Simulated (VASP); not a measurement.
# Dipole of a molecule: centre for the dipole at the corner of the box

DIPOL names the molecule's centre. The potential step of the correction lies half a cell from there, and here it cuts through the molecule.

Each of these inputs has this fault, where another one for the same material works. The last column compares the two results.

| Material | Functional | What happens |
|---|---|---|
| AgCl, molecule in box | B3LYP | dipole moment 42.389 in place of 5.414 D; forces off by up to 3.553 eV/Å |
| SiI₂F₂, molecule in box | PBE | dipole moment 244.433 in place of 1.352 D; forces off by up to 88.709 eV/Å |
| CHBrClF, molecule in box | PBE | dipole moment 213.472 in place of 1.175 D; forces off by up to 35.758 eV/Å |
| SiH₂Cl₂, molecule in box | PBE | dipole moment 120.082 in place of 1.101 D; forces off by up to 6.224 eV/Å |
| SiICl₃, molecule in box | HSE06 | dipole moment 262.842 in place of 0.473 D; forces off by up to 40.943 eV/Å |
| TlBr, molecule in box | r2SCAN | dipole moment 22.990 in place of 4.590 D; forces off by up to 0.223 eV/Å |
| GeSe, molecule in box | PBE | dipole moment 8.246 in place of 1.746 D; forces off by up to 0.147 eV/Å |
| SiH₂BrCl, molecule in box | r2SCAN | dipole moment 178.253 in place of 1.045 D; forces off by up to 21.327 eV/Å |

The input for AgCl that works:

INCAR:
```
PREC = Accurate ; ENCUT = 340
EDIFF = 1E-6 ; ISMEAR = 0
SIGMA = 0.01 ; LREAL = F
LASPH = T ; ALGO = All
NELM = 120 ; LWAVE = F
LCHARG = F ; GGA = B3
LHFCALC = T ; AEXX = 0.2
AGGAX = 0.72 ; AGGAC = 0.81
ALDAC = 0.19 ; ISYM = 0
PRECFOCK = Fast ; ISEARCH = 1
HFRCUT = -1 ; IDIPOL = 4
DIPOL = 0.5 0.5 0.5 ; LDIPOL = T
LVHAR = T
```

KPOINTS:
```
Automatic mesh
0
Gamma
  1 1 1
  0 0 0
```

POSCAR:
```
AgCl
1.0
   11.9500000000      0.0000000000      0.0000000000
    0.0000000000     11.9500000000      0.0000000000
    0.0000000000      0.0000000000     11.9500000000
Cl Ag
1 1
Direct
    0.5814100427      0.4709246862      0.5409205021
    0.4185899573      0.5290753138      0.4590794979
```

Commands:
```
cat potpaw_PBE.64/Cl/POTCAR potpaw_PBE.64/Ag/POTCAR > POTCAR
mpirun -np 4 vasp_gam > vasp.out
```

Changes against the working input:
```
- DIPOL = 0.5 0.5 0.5
+ DIPOL = 0.0 0.0 0.0
```

The working inputs serve as the yardstick here. Their own meshes and cutoffs needn't be converged.

Run times: 24 timed runs behind this (inputs of 2 to 5 atoms) needed 26 s to 66 min of wall time each (median 2.4 min), on 4 MPI ranks of various AMD EPYC and Intel Xeon processors. Of these: PBE relaxation (4 runs, 2 to 5 atoms), 9.2 to 16 min each; HSE06 relaxation (5 atoms), 28 min; B3LYP relaxation (2 atoms), 36 min; r2SCAN relaxation (2 runs, 2 to 5 atoms), 41 to 66 min each. The times give a sense of scale, and aren't a controlled comparison. The hosts were shared with other jobs.
